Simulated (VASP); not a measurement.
Crystal: InGaO.

```xyz
3
Lattice="1.5942 0.9204 6.1630 -1.5942 0.9204 6.1630 0.0000 -1.8409 6.1630" Properties=species:S:1:pos:R:3 pbc="T T T"
In    0.0000    0.0000   14.3627
Ga    0.0000    0.0000    4.9027
O     0.0000    0.0000   18.0857
```

The cell was built by a generator and needn't be a form met in nature.

| Quantity | Value |
| --- | --- |
| Program | VASP 6.6.1 |
| Task | relaxation of cell and atoms |
| Functional | PBE |
| Potentials or basis | VASP PAW PBE potentials, release 64 (In_d, Ga_d, O) |
| Cutoff | 520 eV |
| k mesh | 12 × 12 × 12 |
| Occupations | gaussian, width 0.1 eV |
| Spin | no spin polarisation |

At the start: pressure -0.4 GPa; volume 18.09 Å³/atom.

**Question.** How do energy, volume and symmetry change on relaxing?

**Answer.** Over 17 steps the energy falls by 31.3 meV/atom and the volume is 18.98 Å³/atom (+4.9 %); space group R3m (No. 160, to 0.05 Å).

The path:
```
step  energy change (eV)  largest force (eV/Å)  pressure (GPa)  volume (Å³)
   1              0.0000                0.4123           -0.44        54.26
   2             -0.0163                0.3598           -0.25        53.87
   3             -0.0348                0.3260            0.59        52.94
   4             -0.0503                0.2891            0.42        53.39
   5             -0.0803                0.1213            0.06        54.75
   6             -0.0532                0.3825            0.69        57.54
   7             -0.0850                0.0107            0.12        55.50
   8             -0.0926                0.0507            0.19        56.30
   9             -0.0935                0.0858            0.29        56.73
  10             -0.0901                0.2023           -1.05        57.94
  11             -0.0939                0.0237           -0.03        57.03
  12             -0.0939                0.0214           -0.11        57.04
  13             -0.0939                0.0249           -0.04        57.03
  14             -0.0940                0.0104           -0.02        56.96
  15             -0.0940                0.0105           -0.04        56.96
  16             -0.0940                0.0149            0.12        56.86
  17             -0.0940                0.0048            0.03        56.94
```

Final structure:
```yaml
crystal:
  lattice:
    - [1.57715, 0.91057, 6.60833]
    - [-1.57715, 0.91057, 6.60833]
    - [0.00000, -1.82114, 6.60833]
  atoms:
    - { symbol: In, position: [0.79275, 0.79275, 0.79275] }
    - { symbol: Ga, position: [0.26043, 0.26043, 0.26043] }
    - { symbol: O, position: [0.96701, 0.96701, 0.96701] }
```

Time and hardware: the PBE cell relaxation behind this (3 atoms in its input) took 13 min of wall time on 4 MPI ranks of Intel Xeon 6975P-C (Granite Rapids). The command was `mpirun -np 4 vasp_std > vasp.out`. The host was shared, so the time is rough.
